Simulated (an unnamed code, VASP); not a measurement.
**Be3NF3: VASP beside the unnamed code**

```xyz
7
Lattice="3.6787 0.0000 0.0000 0.0000 3.6787 0.0000 0.0000 0.0000 3.6787" Properties=species:S:1:pos:R:3 pbc="T T T"
Be    0.0000    1.8394    1.8394
Be    1.8394    0.0000    1.8394
Be    1.8394    1.8394    0.0000
N     1.8394    1.8394    1.8394
F     1.8394    0.0000    0.0000
F     0.0000    1.8394    0.0000
F     0.0000    0.0000    1.8394
```

The cell comes from a database or a generator and needn't be the stable form of this composition.

Alike in both runs: functional PBE; k mesh 6 × 6 × 6; occupations gaussian, width 0.02 eV; no spin polarisation.

The unnamed code relaxed the structure, and its values are those at the end. VASP's run is a single point on that final structure, the one shown.

```csv
,VASP,unnamed code
version,VASP 6.6.1,unnamed code
potentials or method,"VASP PAW PBE potentials, release 64 (Be, N, F)","scalar-relativistic, plane waves, PAW"
plane-wave cutoff (eV),520,420
valence electrons in the cell,32,32
```

```tsv
	VASP	unnamed code	unnamed code less VASP
gap on the k mesh at the Fermi level (eV)	6.53	6.54	+0.015
least direct gap on the mesh (eV)	6.53	6.54	+0.015
pressure (GPa)	-0.1	0.0	+0.09
```

The functional is the same, so the differences come from potentials, cutoffs and numerics.

A k mesh can miss the band edges.
